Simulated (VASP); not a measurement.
OSZICAR of a VASP run on SiRu (space group P2_13):

**OSZICAR**
```
       N       E                     dE             d eps       ncg     rms          rms(c)
DAV:   1     0.503356979946E+03    0.50336E+03   -0.31167E+04  2464   0.113E+03
DAV:   2    -0.402961743165E+02   -0.54365E+03   -0.52976E+03  2285   0.377E+02
DAV:   3    -0.661751306440E+02   -0.25879E+02   -0.25346E+02  2436   0.751E+01
DAV:   4    -0.666990699996E+02   -0.52394E+00   -0.52230E+00  2432   0.100E+01
DAV:   5    -0.667110278069E+02   -0.11958E-01   -0.11952E-01  2724   0.145E+00    0.305E+01
DAV:   6    -0.642102918215E+02    0.25007E+01   -0.21984E+01  2337   0.262E+01    0.713E+00
DAV:   7    -0.637580228198E+02    0.45227E+00   -0.32059E+00  2335   0.971E+00    0.708E+00
DAV:   8    -0.636496513927E+02    0.10837E+00   -0.41347E-01  2252   0.351E+00    0.767E-01
DAV:   9    -0.636482217747E+02    0.14296E-02   -0.17722E-02  2601   0.635E-01    0.478E-01
DAV:  10    -0.636476744728E+02    0.54730E-03   -0.26280E-03  2327   0.327E-01    0.119E-01
DAV:  11    -0.636476496716E+02    0.24801E-04   -0.26497E-04  2404   0.869E-02    0.522E-02
DAV:  12    -0.636476481620E+02    0.15096E-05   -0.16698E-05  2194   0.223E-02    0.110E-02
DAV:  13    -0.636476451893E+02    0.29727E-05   -0.24128E-06  1502   0.903E-03    0.412E-03
DAV:  14    -0.636476447994E+02    0.38990E-06   -0.29762E-07  1209   0.282E-03
   1 F= -.63647645E+02 E0= -.63647645E+02  d E =-.970533E-07
```

Q: Which electronic solver shows in the log?

A: It is blocked Davidson (ALGO = Normal, or the opening steps of other solvers). The INCAR had ALGO = Normal.

Q: Can the final energy be trusted as converged?

A: The calculation finished and met its thresholds. It stopped with EDIFF = 1E-6, NELM = 100 (PBE GGA, plane waves, VASP's PBE PAW potentials (set 64)).

The structure comes from a computed database's SiRu entry; how it stands against other phases isn't given here. The cell was not relaxed at this level. The run is one of a series of settings (GGA = PE against the base run), some of them coarse on purpose.
